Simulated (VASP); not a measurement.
Here is the system:

```yaml
crystal:
  lattice:
    - [1.49891, -2.59619, 0.00000]
    - [1.49891, 2.59619, 0.00000]
    - [0.00000, 0.00000, 3.27111]
  atoms:
    - { symbol: Al, position: [0.00000, 0.00000, 0.00000] }
    - { symbol: B, position: [0.33333, 0.66667, 0.50000] }
    - { symbol: B, position: [0.66667, 0.33333, 0.50000] }
```

Method: PBEsol GGA, VASP's PBE PAW potentials (set 64) (plane waves; VASP). Numerical set-up: 600 eV cut-off, 12×12×10 Γ-centred mesh, first-order Methfessel-Paxton smearing of 0.10 eV, potentials Al B.

Give the stress tensor in GPa (positive for a compressed cell).

```
 0.38   0.00   0.00
 0.00   0.38   0.00
 0.00   0.00  -1.52
```
The pressure is its mean diagonal, -0.26 GPa.

The compound is AlB2 in the AlB2 type structure. It was relaxed first. The electron count is odd and the run is not spin-polarised, which forces a metal.
